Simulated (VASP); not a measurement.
Calculation: LDA (Ceperley-Alder, Perdew-Zunger), VASP's LDA PAW potentials (set 64) (plane waves; VASP).

Input for VASP

INCAR:
```
ALGO=Normal
EDIFF=1E-6
ENCUT=400
ISIF=2
ISMEAR=0
LASPH=.TRUE.
LCHARG=.FALSE.
LMAXMIX=6
LREAL=.FALSE.
LWAVE=.FALSE.
NELM=100
PREC=Accurate
SIGMA=0.1
SYSTEM=TaC
```

**POSCAR**
```
TaC
1.0
  0.0000000000   2.2300000000   2.2300000000
  2.2300000000   0.0000000000   2.2300000000
  2.2300000000   2.2300000000   0.0000000000
Ta C
1 1
direct
  0.0000000000   0.0000000000   0.0000000000
  0.5000000000   0.5000000000   0.5000000000
```

**KPOINTS**
```
Automatic mesh
0
Gamma
17 17 17
0 0 0
```

POTCAR, in this order: Ta_pv C (LDA.64 set). Program: vasp_std.

Output of the run:

OSZICAR:
```
       N       E                     dE             d eps       ncg     rms          rms(c)
DAV:   1     0.636336092812E+02    0.63634E+02   -0.72169E+03  3630   0.109E+03
DAV:   2    -0.249434465282E+02   -0.88577E+02   -0.84794E+02  4247   0.284E+02
DAV:   3    -0.277197925636E+02   -0.27763E+01   -0.26975E+01  4642   0.461E+01
DAV:   4    -0.277581529408E+02   -0.38360E-01   -0.38232E-01  4251   0.495E+00
DAV:   5    -0.277588268897E+02   -0.67395E-03   -0.67340E-03  4699   0.497E-01    0.249E+01
DAV:   6    -0.243975214879E+02    0.33613E+01   -0.16430E+01  3951   0.317E+01    0.951E+00
DAV:   7    -0.243143764107E+02    0.83145E-01   -0.36698E-01  4033   0.523E+00    0.574E+00
DAV:   8    -0.242808640663E+02    0.33512E-01   -0.71975E-02  3889   0.239E+00    0.338E-01
DAV:   9    -0.242797859988E+02    0.10781E-02   -0.75270E-03  4209   0.558E-01    0.160E-01
DAV:  10    -0.242795952074E+02    0.19079E-03   -0.12027E-03  4097   0.336E-01    0.318E-02
DAV:  11    -0.242795760090E+02    0.19198E-04   -0.94685E-05  4108   0.901E-02    0.141E-02
DAV:  12    -0.242795761102E+02   -0.10118E-06   -0.23288E-06  3853   0.170E-02
   1 F= -.24279576E+02 E0= -.24277088E+02  d E =-.497711E-02
```

File OUTCAR:
```
------------------------ aborting loop because EDIFF is reached ----------------------------------------
  FORCE on cell =-STRESS in cart. coord.  units (eV):
  Direction    XX          YY          ZZ          XY          YZ          ZX
  --------------------------------------------------------------------------------------
  Total       -1.3545381     -1.3545381     -1.3545381     -0.0000000     -0.0000000      0.0000000
  in kB      -97.8491851    -97.8491851    -97.8491851     -0.0000000     -0.0000000      0.0000000
  external PRESSURE =     -97.8491851 kB  Pullay stress =       0.0000000 kB
  volume of cell :       22.18
      direct lattice vectors                 reciprocal lattice vectors
     0.000000000  2.230000000  2.230000000    -0.224215247  0.224215247  0.224215247
     2.230000000  0.000000000  2.230000000     0.224215247 -0.224215247  0.224215247
     2.230000000  2.230000000  0.000000000     0.224215247  0.224215247 -0.224215247
  FREE ENERGIE OF THE ION-ELECTRON SYSTEM (eV)
  ---------------------------------------------------
  free  energy   TOTEN  =       -24.2795761102 eV

  energy  without entropy=      -24.2745990044  energy(sigma->0) =      -24.27708756
```
(Selected blocks of OUTCAR.)

**OUTCAR**
```
 val. band max:        8.3050986154   @ k =  -0.4118   0.2941   0.0000

 cond. band min:       8.3268585219   @ k =   0.2941   0.0588   0.0000


 Fermi energy:         8.3187518006

 k-point     1 :       0.0000    0.0000    0.0000
  band No.  band energies     occupation
      1     -26.5939      2.00000
      2     -26.5939      2.00000
      3     -26.5939      2.00000
      4      -6.3352      2.00000
      5       6.9064      2.00000
      6       6.9064      2.00000
      7       6.9064      2.00000
      8       7.8381      2.00000
      9       7.8381      2.00000
     10       7.8381      2.00000
     11       8.8895      0.00000

 k-point     2 :       0.0588    0.0000    0.0000
  band No.  band energies     occupation
      1     -26.6198      2.00000
      2     -26.5965      2.00000
      3     -26.5965      2.00000
      4      -6.2366      2.00000
      5       6.3889      2.00000
      6       6.7134      2.00000
      7       6.7134      2.00000
      8       7.4390      2.00000
      9       7.4390      2.00000
     10       8.1551      1.97939
     11       9.6759      0.00000

 k-point     3 :       0.1176    0.0000    0.0000
  band No.  band energies     occupation
      1     -26.6933      2.00000
      2     -26.6040      2.00000
      3     -26.6040      2.00000
      4      -5.9476      2.00000
      5       5.4580      2.00000
      6       5.9346      2.00000
      7       5.9346      2.00000
      8       7.5351      2.00000
      9       7.5351      2.00000
     10       8.5507      0.00104
     11      10.9320      0.00000

 k-point     4 :       0.1765    0.0000    0.0000
  band No.  band energies     occupation
      1     -26.8029      2.00000
      2     -26.6153      2.00000
      3     -26.6153      2.00000
      4      -5.4880      2.00000
      5       4.4211      2.00000
      6       5.0962      2.00000
      7       5.0962      2.00000
      8       7.9381      2.00000
      9       7.9381      2.00000
...
```

At this cut-off the stress carries a Pulay error, which pulls relaxed volumes low. Unless said otherwise, spin-orbit coupling is left out, though it shifts the bands of the heavy elements here.

The structure is a typed TaC crystal (Fm-3m). The cell was not relaxed at this level. The electron count is odd and the run is not spin-polarised, which forces a metal.
